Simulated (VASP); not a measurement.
Calculation: PBEsol GGA, VASP's PBE PAW potentials (set 64) (plane waves; VASP).

The input files of a VASP run:

**POSCAR**
```
Al2HgS4
1
   -2.8294550000     2.8294550000     5.1993230000
    2.8294550000    -2.8294550000     5.1993230000
    2.8294550000     2.8294550000    -5.1993230000
Al Hg S
2 1 4
Direct
  0.2500000000   0.7500000000   0.5000000000
  0.5000000000   0.5000000000   0.0000000000
  0.0000000000   0.0000000000   0.0000000000
  0.1453600000   0.5974600000   0.0135400000
  0.4025400000   0.4160800000   0.5479000000
  0.5839200000   0.1318200000   0.9864600000
  0.8681800000   0.8546400000   0.4521000000
```

**INCAR**
```
ALGO  =  Normal
EDIFF  =  1E-6
ENCUT  =  300
GGA  =  PS
ISIF  =  2
ISMEAR  =  -1
LASPH  =  T
LCHARG  =  F
LMAXMIX  =  6
LREAL  =  F
LWAVE  =  F
NELM  =  100
PREC  =  Accurate
SIGMA  =  0.01
SYSTEM  =  Al2HgS4
```

File KPOINTS:
```
Automatic mesh
0
Gamma
3 3 3
0 0 0
```

POTCAR, in this order: Al Hg S (PBE.64 set). Program: vasp_std.

Output

OSZICAR:
```
       N       E                     dE             d eps       ncg     rms          rms(c)
DAV:   1     0.176485415023E+03    0.17649E+03   -0.13624E+04   300   0.928E+02
DAV:   2    -0.206322607264E+02   -0.19712E+03   -0.19332E+03   371   0.227E+02
DAV:   3    -0.334813797784E+02   -0.12849E+02   -0.12816E+02   376   0.625E+01
DAV:   4    -0.336749998760E+02   -0.19362E+00   -0.19336E+00   384   0.835E+00
DAV:   5    -0.336797053586E+02   -0.47055E-02   -0.47006E-02   392   0.124E+00    0.127E+01
DAV:   6    -0.320289440692E+02    0.16508E+01   -0.35837E+00   429   0.254E+01    0.103E+01
DAV:   7    -0.319915306862E+02    0.37413E-01   -0.22179E+00   368   0.842E+00    0.536E+00
DAV:   8    -0.319759790956E+02    0.15552E-01   -0.38409E-01   351   0.618E+00    0.123E+00
DAV:   9    -0.319678241882E+02    0.81549E-02   -0.53033E-02   367   0.290E+00    0.391E-01
DAV:  10    -0.319685148528E+02   -0.69066E-03   -0.75316E-03   336   0.512E-01    0.226E-01
DAV:  11    -0.319681907031E+02    0.32415E-03   -0.12205E-03   398   0.367E-01    0.111E-01
DAV:  12    -0.319682123858E+02   -0.21683E-04   -0.43325E-04   352   0.164E-01    0.346E-02
DAV:  13    -0.319682360645E+02   -0.23679E-04   -0.57719E-05   383   0.479E-02    0.222E-02
DAV:  14    -0.319682351838E+02    0.88072E-06   -0.42587E-06   304   0.181E-02
   1 F= -.31968235E+02 E0= -.31968235E+02  d E =-.228365E-10
```

File OUTCAR:
```
------------------------ aborting loop because EDIFF is reached ----------------------------------------
  FORCE on cell =-STRESS in cart. coord.  units (eV):
  Direction    XX          YY          ZZ          XY          YZ          ZX
  --------------------------------------------------------------------------------------
  Total       -3.6917754     -3.6917754     -3.5966881     -0.0000002      0.0000000      0.0000000
  in kB      -35.5249509    -35.5249509    -34.6099512     -0.0000019      0.0000000      0.0000000
  external PRESSURE =     -35.2199510 kB  Pullay stress =       0.0000000 kB
  volume of cell :      166.50
      direct lattice vectors                 reciprocal lattice vectors
    -2.829455000  2.829455000  5.199323000     0.000000000  0.176712476  0.096166366
     2.829455000 -2.829455000  5.199323000     0.176712476  0.000000000  0.096166366
     2.829455000  2.829455000 -5.199323000     0.176712476  0.176712476  0.000000000
  FREE ENERGIE OF THE ION-ELECTRON SYSTEM (eV)
  ---------------------------------------------------
  free  energy   TOTEN  =       -31.9682351838 eV

  energy  without entropy=      -31.9682351838  energy(sigma->0) =      -31.96823518
```
(Selected blocks of OUTCAR.)

File OUTCAR:
```
 val. band max:        1.8010472130   @ k =  -0.3333   0.3333   0.3333

 cond. band min:       3.6758667648   @ k =   0.0000   0.0000   0.0000


 Fermi energy:         2.0193123455

 k-point     1 :       0.0000    0.0000    0.0000
  band No.  band energies     occupation
      1     -10.6351      2.00000
      2      -9.3342      2.00000
      3      -9.3342      2.00000
      4      -9.2675      2.00000
      5      -3.8993      2.00000
      6      -3.7487      2.00000
      7      -3.6102      2.00000
      8      -3.6102      2.00000
      9      -3.5796      2.00000
     10      -3.0287      2.00000
     11      -2.3925      2.00000
     12      -1.0963      2.00000
     13      -1.0963      2.00000
     14      -1.0475      2.00000
     15      -0.3675      2.00000
     16       0.0106      2.00000
     17       0.7200      2.00000
     18       0.7200      2.00000
     19       1.7257      2.00000
     20       1.7440      2.00000
     21       1.7440      2.00000
     22       3.6759      0.00000
     23       5.4134      0.00000
     24       6.2170      0.00000
     25       7.7786      0.00000

 k-point     2 :       0.3333   -0.0000    0.0000
  band No.  band energies     occupation
      1     -10.3516      2.00000
      2      -9.6007      2.00000
      3      -9.3935      2.00000
      4      -9.3351      2.00000
      5      -3.9136      2.00000
      6      -3.8175      2.00000
      7      -3.6727      2.00000
      8      -3.5794      2.00000
      9      -3.5322      2.00000
     10      -2.9389      2.00000
     11      -2.2581      2.00000
     12      -1.2660      2.00000
     13      -1.1309      2.00000
     14      -0.6990      2.00000
     15      -0.1662      2.00000
     16       0.0839      2.00000
     17       0.5371      2.00000
     18       0.6696      2.00000
     19       1.1816      2.00000
     20       1.4238      2.00000
     21       1.7454      2.00000
     22       5.0185      0.00000
     23       6.3826      0.00000
...
```

Unless said otherwise, spin-orbit coupling is left out, though it shifts the bands of the heavy elements here.

The structure comes from a computed database's Al2HgS4 entry; how it stands against other phases isn't given here. The cell was not relaxed at this level. The k-mesh is coarse (spacing up to 0.52 per Å, 2π included), so the numbers may not be converged in it. The run is one of a series of settings (KPOINTS 3×3×3 Γ-centred mesh against the base run), some of them coarse on purpose.
